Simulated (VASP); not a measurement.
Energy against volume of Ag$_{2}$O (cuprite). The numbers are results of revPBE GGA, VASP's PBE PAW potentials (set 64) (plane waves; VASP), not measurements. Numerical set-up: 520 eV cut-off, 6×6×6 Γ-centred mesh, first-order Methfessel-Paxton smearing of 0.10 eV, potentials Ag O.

```
V (Å³/atom)  E (eV/atom)
-----------  -----------
18.694          -3.21836
19.272          -3.22221
19.850          -3.21956
20.428          -3.21148
```

Task: Fit these four points and predict the energy of the run at 18.115 Å³/atom.

Result: A cubic in V^(−2/3), the third-order Birch-Murnaghan form, passes through the four points with V0 = 19.31 Å³/atom and B0 = 59 GPa, and gives -3.2067 eV/atom there. The run gave -3.2066 eV/atom, +0.1 meV/atom from the fit; all five points give B0 = 60 GPa.

The compound is Ag2O in the cuprite structure. It was relaxed first, which changed the volume by +9 %.
